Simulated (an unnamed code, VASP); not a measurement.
**SnTeSe: VASP beside the unnamed code**

Wanted: the spread between two codes on one cell, functional and k mesh. The cell is taken from a series of runs on this material, whose earlier steps may have relaxed, scaled, displaced or heated it; both programs get it as it stands.

Program: the unnamed code. Level of theory: plane waves, with VASP 6.6.1 beside it; PBE. Results are calculated unless marked as measured.

### Step 1. Set-up

The cell holds 3 atoms: 1 Sn, 1 Se and 1 Te. Cell: a = 4.072 Å, b = 4.072 Å, c = 30.000 Å, α = 90.0°, β = 90.0°, γ = 120.0°. Vacuum lies along c.

As a file:

```
Sn Se Te
1.0
     4.07246    0.00000    0.00000
    -2.03623    3.52686    0.00000
     0.00000    0.00000   30.00000
Sn Se Te
1 1 1
Direct
  0.00000 0.00000 0.33502
  0.33333 0.66667 0.38642
  0.66667 0.33333 0.27523
```

### Step 2. VASP: zone-centre phonons, PBE

Second derivatives magnify differences that forces hide, and they need a tight electronic threshold.

Lines of VASP's logs that name or quote its potential files are left out.

File INCAR:

```
SYSTEM = SnTeSe
PREC = Accurate
ENCUT = 500
EDIFF = 1E-08
NELM = 120
ISMEAR = 1
SIGMA = 0.2
LREAL = .FALSE.
ALGO = Normal
GGA = PE
NBANDS = 19
LORBIT = 11
LWAVE = .FALSE.
LCHARG = .FALSE.
ISIF = 2
IBRION = 8
LASPH = .TRUE.
GGA_COMPAT = .FALSE.
NELMDL = -8
KPAR = 2
```

File POSCAR:

```
SnTeSe
1.0
    4.0724645243      0.0000000000      0.0000000000
   -2.0362322621      3.5268577340      0.0000000000
    0.0000000000      0.0000000000     30.0000000000
Sn Se Te
1 1 1
Direct
    0.0000000000      0.0000000000      0.3350168903
    0.3333333333      0.6666666667      0.3864219934
    0.6666666667      0.3333333333      0.2752277828
```

File KPOINTS:

```
Automatic mesh
0
Gamma
12 12 1
0 0 0
```

PAW data sets: Sn_d, Se and Te (PBE family, release 64).

Started as:

```sh
> mpirun -np 2 vasp_std
```

Numbers of over 12 decimals in the logs are rounded to 6 here.

The program printed:

```text
[banner, memory and clock lines left out]
running    2 mpi-ranks, on    1 nodes
 distrk:  each k-point on    1 cores,    2 groups
 distr:  one band on    1 cores,    1 groups

 POSCAR found type information on POSCAR SnSeTe
 POSCAR found :  3 types and       3 ions
 LDA part: xc-table for (Slater+PW92), standard interpolation
 POSCAR, INCAR and KPOINTS ok, starting setup
 FFT: planning ... GRIDC
 FFT: planning ... GRID_SOFT
 FFT: planning ... GRID
 WAVECAR not read
 entering main loop
       N       E                     dE             d eps       ncg     rms          rms(c)
DAV:   1     0.163814279238E+03    0.16381E+03   -0.99654E+03   866   0.967E+02
DAV:   2     0.728529647374E+01   -0.15653E+03   -0.15281E+03   973   0.208E+02
DAV:   3    -0.107073190432E+02   -0.17993E+02   -0.17931E+02   957   0.806E+01
DAV:   4    -0.111866104491E+02   -0.47929E+00   -0.47846E+00  1006   0.160E+01
DAV:   5    -0.111977731400E+02   -0.11163E-01   -0.11162E-01  1075   0.223E+00
DAV:   6    -0.111978992027E+02   -0.12606E-03   -0.12606E-03  1063   0.213E-01
DAV:   7    -0.111979036582E+02   -0.44554E-05   -0.44553E-05  1105   0.350E-02
DAV:   8    -0.111979037386E+02   -0.80406E-07   -0.80437E-07  1071   0.458E-03    0.550E+00
DAV:   9    -0.110021385269E+02    0.19577E+00   -0.63981E-01   941   0.640E+00    0.338E+00
DAV:  10    -0.109986747821E+02    0.34637E-02   -0.27405E-01   792   0.312E+00    0.835E-01
DAV:  11    -0.109935310773E+02    0.51437E-02   -0.52639E-02   929   0.135E+00    0.312E-01
DAV:  12    -0.109928820923E+02    0.64898E-03   -0.41849E-03   880   0.503E-01    0.210E-01
DAV:  13    -0.109929595987E+02   -0.77506E-04   -0.15206E-03   855   0.191E-01    0.721E-02
DAV:  14    -0.109929478960E+02    0.11703E-04   -0.42470E-04   912   0.989E-02    0.272E-02
[...]
DAV:  23    -0.109931302434E+02   -0.19503E-05   -0.19745E-08   818   0.658E-04    0.220E-04
DAV:  24    -0.109931315876E+02   -0.13443E-05   -0.34175E-08   769   0.459E-04    0.127E-04
DAV:  25    -0.109931321887E+02   -0.60109E-06   -0.32737E-09   787   0.225E-04    0.137E-04
DAV:  26    -0.109931325386E+02   -0.34987E-06   -0.11511E-09   662   0.146E-04    0.333E-05
DAV:  27    -0.109931327236E+02   -0.18501E-06    0.15995E-10   728   0.952E-05    0.559E-05
DAV:  28    -0.109931327964E+02   -0.72810E-07    0.93433E-10   736   0.620E-05    0.178E-05
DAV:  29    -0.109931328327E+02   -0.36241E-07    0.11111E-09   739   0.424E-05    0.156E-05
DAV:  30    -0.109931328409E+02   -0.82000E-08    0.13118E-09   710   0.190E-05
   1 F= -.10993133E+02 E0= -.10993056E+02  d E =-.230719E-03
 Linear response reoptimize wavefunctions to high precision
DAV:   1    -0.109931328452E+02   -0.43096E-08    0.13324E-09   768   0.173E-05
DAV:   2    -0.109931328452E+02    0.54570E-11    0.13209E-09   561   0.617E-06
DAV:   3    -0.109931328452E+02   -0.72760E-10    0.13357E-09   490   0.304E-06
 Linear response DOF=           6
 Linear response progress:
  Degree of freedom:   1/  6
       N       E                     dE             d eps       ncg     rms          rms(c)
RMM:   1    -0.210305790680E+00   -0.21031E+00    0.59361E-01  3325   0.124E+01
RMM:   2    -0.215704430060E+00   -0.53986E-02   -0.14598E-02  5105   0.860E-01    0.795E-02
RMM:   3    -0.215602849849E+00    0.10158E-03   -0.12309E-03  5565   0.243E-01    0.417E-02
RMM:   4    -0.215383055649E+00    0.21979E-03   -0.12680E-04  5728   0.792E-02    0.204E-02
RMM:   5    -0.215264824480E+00    0.11823E-03   -0.21618E-05  5584   0.335E-02    0.539E-03
RMM:   6    -0.215265237673E+00   -0.41319E-06   -0.28308E-06  6248   0.128E-02    0.276E-03
RMM:   7    -0.215274275905E+00   -0.90382E-05   -0.74509E-07  5983   0.492E-03    0.299E-04
RMM:   8    -0.215273978383E+00    0.29752E-06   -0.23971E-07  6359   0.199E-03    0.248E-04
RMM:   9    -0.215275625692E+00   -0.16473E-05   -0.15589E-07  6092   0.882E-04    0.342E-05
RMM:  10    -0.215275753088E+00   -0.12740E-06   -0.65887E-08  6529   0.404E-04    0.154E-05
RMM:  11    -0.215275717714E+00    0.35374E-07   -0.43630E-08  6285   0.194E-04    0.114E-05
RMM:  12    -0.215275709922E+00    0.77920E-08   -0.19644E-08  6308   0.101E-04    0.513E-06
 first order change of Fermi-energy  -0.32203E-04
 force on displaced ion       1 direction 1 :  -3.019  -0.000  -0.000
 Linear response progress:
  Degree of freedom:   2/  6
       N       E                     dE             d eps       ncg     rms          rms(c)
RMM:   1    -0.233655417329E+00   -0.23366E+00    0.61910E-01   859   0.127E+01
RMM:   2    -0.238063879458E+00   -0.44085E-02   -0.16581E-02  1308   0.884E-01    0.112E-01
RMM:   3    -0.237227000515E+00    0.83688E-03   -0.17059E-03  1462   0.267E-01    0.722E-02
RMM:   4    -0.236861259128E+00    0.36574E-03   -0.22543E-04  1420   0.996E-02    0.426E-02
RMM:   5    -0.236449224857E+00    0.41203E-03   -0.85590E-05  1447   0.597E-02    0.130E-02
RMM:   6    -0.236419789918E+00    0.29435E-04   -0.11270E-05  1548   0.227E-02    0.680E-03
RMM:   7    -0.236477447912E+00   -0.57658E-04   -0.25374E-06  1508   0.101E-02    0.150E-03
RMM:   8    -0.236472391205E+00    0.50567E-05   -0.49731E-07  1529   0.451E-03    0.113E-03
RMM:   9    -0.236475686670E+00   -0.32955E-05    0.13361E-07  1531   0.201E-03    0.526E-04
RMM:  10    -0.236478791381E+00   -0.31047E-05   -0.63681E-08  1545   0.997E-04    0.168E-04
[...]
RMM:  16    -0.236480841070E+00   -0.17841E-08   -0.13595E-08  1616   0.330E-05    0.871E-06
 first order change of Fermi-energy   0.13203E+01
 force on displaced ion       1 direction 3 :  -0.000  -0.000 -10.308
 Linear response progress:
  Degree of freedom:   3/  6
       N       E                     dE             d eps       ncg     rms          rms(c)
RMM:   1    -0.807634612120E-01   -0.80763E-01    0.82826E-02  6426   0.135E+00
RMM:   2    -0.799960429887E-01    0.76742E-03   -0.26977E-03  4786   0.259E-01    0.851E-02
RMM:   3    -0.801758631842E-01   -0.17982E-03   -0.18531E-04  5392   0.748E-02    0.445E-02
RMM:   4    -0.804452095624E-01   -0.26935E-03   -0.62006E-05  5438   0.432E-02    0.729E-03
RMM:   5    -0.804648808566E-01   -0.19671E-04   -0.52409E-06  5858   0.135E-02    0.348E-03
RMM:   6    -0.804603597377E-01    0.45211E-05   -0.41584E-07  5719   0.349E-03    0.118E-03
RMM:   7    -0.804658713021E-01   -0.55116E-05   -0.15076E-07  5817   0.129E-03    0.399E-04
RMM:   8    -0.804675135644E-01   -0.16423E-05    0.60160E-08  5801   0.493E-04    0.667E-05
RMM:   9    -0.804674343248E-01    0.79240E-07    0.37297E-08  6144   0.185E-04    0.165E-05
RMM:  10    -0.804674072144E-01    0.27110E-07   -0.79891E-08  6344   0.582E-05    0.888E-06
RMM:  11    -0.804674383176E-01   -0.31103E-07   -0.10402E-08  5846   0.189E-05    0.494E-06
RMM:  12    -0.804674716964E-01   -0.33379E-07    0.90592E-09  5814   0.899E-06    0.174E-06
RMM:  13    -0.804674699973E-01    0.16991E-08    0.77980E-09  5396   0.314E-06    0.691E-07
 first order change of Fermi-energy   0.53953E-04
 force on displaced ion       2 direction 1 :  -1.909  -0.001  -0.000
 Linear response progress:
  Degree of freedom:   4/  6
       N       E                     dE             d eps       ncg     rms          rms(c)
RMM:   1    -0.110665863582E+00   -0.11067E+00    0.83146E-02  1618   0.139E+00
RMM:   2    -0.109257239700E+00    0.14086E-02   -0.24024E-03  1295   0.234E-01    0.778E-02
RMM:   3    -0.109032933120E+00    0.22431E-03   -0.23358E-04  1406   0.802E-02    0.403E-02
RMM:   4    -0.108993960456E+00    0.38973E-04   -0.55022E-05  1368   0.376E-02    0.245E-02
RMM:   5    -0.108973391022E+00    0.20569E-04   -0.29647E-05  1400   0.297E-02    0.846E-03
RMM:   6    -0.108969928219E+00    0.34628E-05   -0.23737E-06  1459   0.950E-03    0.382E-03
RMM:   7    -0.108968781143E+00    0.11471E-05   -0.48200E-07  1385   0.375E-03    0.863E-04
RMM:   8    -0.108970615507E+00   -0.18344E-05   -0.29678E-08  1360   0.137E-03    0.400E-04
RMM:   9    -0.108972233896E+00   -0.16184E-05   -0.37597E-08  1435   0.854E-04    0.179E-04
RMM:  10    -0.108973237813E+00   -0.10039E-05   -0.31479E-08  1484   0.495E-04    0.874E-05
RMM:  11    -0.108974925556E+00   -0.16877E-05   -0.68705E-08  1389   0.500E-04    0.702E-05
RMM:  12    -0.108975585975E+00   -0.66042E-06    0.27591E-07  1481   0.274E-04    0.357E-05
RMM:  13    -0.108975696224E+00   -0.11025E-06   -0.14951E-07  1472   0.120E-04    0.237E-05
RMM:  14    -0.108975650626E+00    0.45597E-07   -0.31224E-08  1429   0.984E-05    0.119E-05
RMM:  15    -0.108975670810E+00   -0.20184E-07   -0.47165E-08  1528   0.380E-05    0.601E-06
RMM:  16    -0.108975697892E+00   -0.27082E-07   -0.91609E-09  1451   0.449E-05    0.442E-06
RMM:  17    -0.108975693577E+00    0.43149E-08   -0.11519E-08  1387   0.159E-05    0.179E-06
 first order change of Fermi-energy  -0.22277E+00
 force on displaced ion       2 direction 3 :  -0.000  -0.000  -6.841
 Linear response progress:
  Degree of freedom:   5/  6
       N       E                     dE             d eps       ncg     rms          rms(c)
RMM:   1    -0.442712431536E-01   -0.44271E-01    0.33150E-02  6335   0.889E-01
RMM:   2    -0.440540881670E-01    0.21715E-03   -0.20849E-03  5014   0.232E-01    0.631E-02
RMM:   3    -0.441732311110E-01   -0.11914E-03   -0.14723E-04  5484   0.696E-02    0.428E-02
RMM:   4    -0.443010929194E-01   -0.12786E-03   -0.19720E-05  5593   0.284E-02    0.138E-02
RMM:   5    -0.443588012676E-01   -0.57708E-04   -0.20859E-06  5785   0.107E-02    0.308E-03
RMM:   6    -0.443610650783E-01   -0.22638E-05   -0.42634E-07  5626   0.385E-03    0.525E-04
RMM:   7    -0.443626338474E-01   -0.15688E-05   -0.23376E-07  5875   0.104E-03    0.234E-04
RMM:   8    -0.443634089653E-01   -0.77512E-06   -0.46991E-08  5583   0.388E-04    0.451E-05
RMM:   9    -0.443634405295E-01   -0.31564E-07    0.48493E-08  6379   0.131E-04    0.217E-05
RMM:  10    -0.443634108644E-01    0.29665E-07   -0.48145E-08  5783   0.442E-05    0.902E-06
RMM:  11    -0.443634254433E-01   -0.14579E-07   -0.37391E-08  5669   0.171E-05    0.423E-06
RMM:  12    -0.443634513508E-01   -0.25907E-07    0.11244E-09  6047   0.703E-06    0.127E-06
RMM:  13    -0.443634567537E-01   -0.54029E-08    0.95401E-09  4859   0.315E-06    0.411E-07
 first order change of Fermi-energy  -0.36178E-04
 force on displaced ion       3 direction 1 :  -1.835  -0.000   0.000
 Linear response progress:
  Degree of freedom:   6/  6
       N       E                     dE             d eps       ncg     rms          rms(c)
RMM:   1    -0.744605784533E-01   -0.74461E-01    0.45662E-02  1610   0.983E-01
RMM:   2    -0.739382341066E-01    0.52234E-03   -0.20658E-03  1371   0.218E-01    0.904E-02
RMM:   3    -0.737584592574E-01    0.17977E-03   -0.21704E-04  1362   0.758E-02    0.564E-02
RMM:   4    -0.737930648907E-01   -0.34606E-04   -0.48903E-05  1354   0.339E-02    0.328E-02
RMM:   5    -0.737755406739E-01    0.17524E-04   -0.13651E-05  1402   0.202E-02    0.108E-02
RMM:   6    -0.737748090155E-01    0.73166E-06   -0.11141E-06  1390   0.676E-03    0.680E-03
RMM:   7    -0.737746792006E-01    0.12981E-06   -0.40558E-07  1376   0.391E-03    0.153E-03
RMM:   8    -0.737756420035E-01   -0.96280E-06   -0.37220E-08  1413   0.123E-03    0.566E-04
RMM:   9    -0.737782123673E-01   -0.25704E-05   -0.59870E-08  1439   0.924E-04    0.347E-04
RMM:  10    -0.737790153969E-01   -0.80303E-06   -0.27791E-10  1523   0.333E-04    0.204E-04
RMM:  11    -0.737807387115E-01   -0.17233E-05   -0.42428E-07  1423   0.516E-04    0.119E-04
RMM:  12    -0.737807610687E-01   -0.22357E-07   -0.12739E-07  1516   0.146E-04    0.496E-05
RMM:  13    -0.737810996913E-01   -0.33862E-06    0.71797E-08  1495   0.223E-04    0.272E-05
RMM:  14    -0.737810971769E-01    0.25144E-08    0.68901E-08  1492   0.621E-05    0.240E-05
 first order change of Fermi-energy  -0.10960E+01
 force on displaced ion       3 direction 3 :   0.000  -0.000  -5.254
 Linear response finished
```

Hardware: 2 MPI ranks of Intel Xeon Platinum 8259CL at 2.50GHz (Skylake/Cascade Lake), shared host.

OUTCAR, selected parts (step 2):

```text
ion  position               nearest neighbor table
   1  0.000  0.000  0.335-   2 2.81   2 2.81   2 2.81   3 2.96   3 2.96   3 2.96
   2  0.333  0.667  0.386-   1 2.81   1 2.81   1 2.81
   3  0.667  0.333  0.275-   1 2.96   1 2.96   1 2.96

  LATTYP: Found a hexagonal cell.
 ALAT       =     4.0724645243
 C/A-ratio  =     7.3665466749

 Subroutine GETGRP returns: Found  6 space group operations
 (whereof  6 operations were pure point group operations)

The static configuration has the point symmetry C_3v.

 Found     19 irreducible k-points:

   k-points           NKPTS =     19   k-points in BZ     NKDIM =     19   number of bands    NBANDS=     19

   dimension x,y,z NGX =    30 NGY =   30 NGZ =  224
   dimension x,y,z NGXF=    60 NGYF=   60 NGZF=  448

   ENCUT  =  500.0 eV  36.75 Ry    6.06 a.u.   7.43  7.43 54.70*2*pi/ulx,y,z

   NELECT =      26.0000    total number of electrons

 k-points in reciprocal lattice and weights: Automatic mesh
   0.00000000  0.00000000  0.00000000       0.007
   0.08333333  0.00000000  0.00000000       0.042
   0.16666667 -0.00000000  0.00000000       0.042
   0.25000000  0.00000000  0.00000000       0.042
   0.33333333  0.00000000  0.00000000       0.042
   0.41666667 -0.00000000  0.00000000       0.042
   0.50000000  0.00000000  0.00000000       0.021
   0.08333333  0.08333333  0.00000000       0.042
   0.16666667  0.08333333  0.00000000       0.083
[...]
0.33333333  0.25000000  0.00000000       0.083
   0.33333333  0.33333333  0.00000000       0.014

 average (electrostatic) potential at core
       1-110.4539       2 -61.1923       3 -97.0859

  Total       -0.9242280     -0.9242280      0.0257109     -0.0000000      0.0000000      0.0000000
  in kB       -3.4365543     -3.4365543      0.0956007     -0.0000000      0.0000000      0.0000000
  external PRESSURE =      -2.2591693 kB  Pullay stress =       0.0000000 kB

  energy-cutoff  :      500.00
  volume of cell :      430.89
      direct lattice vectors                 reciprocal lattice vectors
     4.072464524  0.000000000  0.000000000     0.245551556  0.141769257  0.000000000
    -2.036232262  3.526857734  0.000000000     0.000000000  0.283538514  0.000000000
     0.000000000  0.000000000 30.000000000     0.000000000  0.000000000  0.033333333

 POSITION                                       TOTAL-FORCE (eV/Angst)
 -----------------------------------------------------------------------------------
      0.00000      0.00000     10.05051        -0.000000     -0.000000     -0.007210
     -0.00000      2.35124     11.59266        -0.000000      0.000000      0.015042
      2.03623      1.17562      8.25683         0.000000     -0.000000     -0.007833
 -----------------------------------------------------------------------------------
    total drift:                                0.000000      0.000000     -0.000283

 Eigenvectors and eigenvalues of the dynamical matrix
 ----------------------------------------------------

   1 f  =    6.085510 THz    38.236388 2PiTHz  202.990771 cm-1    25.167637 meV
             X         Y         Z           dx          dy          dz
      0.000000  0.000000 10.050507    -0.000000   -0.000000   -0.726980
     -0.000000  2.351238 11.592660    -0.000000   -0.000000    0.662928
      2.036232  1.175619  8.256833     0.000000    0.000000    0.178960

   2 f  =    3.927532 THz    24.677410 2PiTHz  131.008360 cm-1    16.242959 meV
             X         Y         Z           dx          dy          dz
      0.000000  0.000000 10.050507    -0.000000    0.000000    0.327091
     -0.000000  2.351238 11.592660     0.000000   -0.000000    0.563485
      2.036232  1.175619  8.256833     0.000000    0.000000   -0.758614

   3 f  =    3.225707 THz    20.267715 2PiTHz  107.598004 cm-1    13.340446 meV
             X         Y         Z           dx          dy          dz
      0.000000  0.000000 10.050507     0.699729    0.271581   -0.000000
     -0.000000  2.351238 11.592660    -0.570760   -0.221525   -0.000000
      2.036232  1.175619  8.256833    -0.231718   -0.089935   -0.000000

   4 f  =    3.225707 THz    20.267715 2PiTHz  107.598004 cm-1    13.340446 meV
             X         Y         Z           dx          dy          dz
      0.000000  0.000000 10.050507    -0.271581    0.699729    0.000000
     -0.000000  2.351238 11.592660     0.221525   -0.570760    0.000000
      2.036232  1.175619  8.256833     0.089935   -0.231718    0.000000

   5 f  =    2.287764 THz    14.374448 2PiTHz   76.311607 cm-1     9.461429 meV
             X         Y         Z           dx          dy          dz
      0.000000  0.000000 10.050507     0.242416    0.094087   -0.000000
     -0.000000  2.351238 11.592660     0.577521    0.224149   -0.000000
      2.036232  1.175619  8.256833    -0.690497   -0.267997   -0.000000

   6 f  =    2.287764 THz    14.374448 2PiTHz   76.311607 cm-1     9.461429 meV
             X         Y         Z           dx          dy          dz
      0.000000  0.000000 10.050507    -0.094087    0.242416    0.000000
     -0.000000  2.351238 11.592660    -0.224149    0.577521    0.000000
      2.036232  1.175619  8.256833     0.267997   -0.690497    0.000000

   7 f/i=    0.002878 THz     0.018081 2PiTHz    0.095987 cm-1     0.011901 meV
             X         Y         Z           dx          dy          dz
      0.000000  0.000000 10.050507     0.000000   -0.000000    0.603748
     -0.000000  2.351238 11.592660     0.000000   -0.000000    0.492961
      2.036232  1.175619  8.256833     0.000000   -0.000000    0.626480

   8 f/i=    0.013067 THz     0.082103 2PiTHz    0.435871 cm-1     0.054041 meV
             X         Y         Z           dx          dy          dz
      0.000000  0.000000 10.050507     0.174446   -0.581871   -0.000000
     -0.000000  2.351238 11.592660     0.141091   -0.470616   -0.000000
      2.036232  1.175619  8.256833     0.179250   -0.597895   -0.000000

   9 f/i=    0.013067 THz     0.082103 2PiTHz    0.435871 cm-1     0.054041 meV
             X         Y         Z           dx          dy          dz
      0.000000  0.000000 10.050507    -0.581871   -0.174446    0.000000
     -0.000000  2.351238 11.592660    -0.470616   -0.141091    0.000000
      2.036232  1.175619  8.256833    -0.597895   -0.179250    0.000000

 ELASTIC MODULI CONTR FROM IONIC RELAXATION (kBar)
 Direction    XX          YY          ZZ          XY          YZ          ZX
 --------------------------------------------------------------------------------
 XX         -40.8209    -25.5233    -66.1943     -0.0000      7.2247      0.0000
 YY         -25.5233    -40.8209    -66.1943     -0.0000     -7.2247     -0.0000
 ZZ         -66.1943    -66.1943   -139.6369     -0.0000      0.0000     -0.0000
 XY          -0.0000     -0.0000     -0.0000     -7.6488     -0.0000     14.0980
 YZ           7.2247     -7.2247      0.0000     -0.0000    -22.1622     -0.0000
 ZX           0.0000     -0.0000     -0.0000     14.0980     -0.0000    -67.6532
 --------------------------------------------------------------------------------
```

[end of part 1 of 2]

[Lines on the potential files, build, host, timing and source positions are cut from VASP's logs without a mark.]

[Logs are printed without paths, hosts, clocks, repeated set-up lines and the standing remarks that a program may print on its own settings, such as how far it seeks lower states.]

[Hosts, paths, dates, database ids (printed as entryN), source tags and the programs' standing remarks are cut or masked in the printed files.]

[VASP runs that did not converge can be left out without a line of their own.]
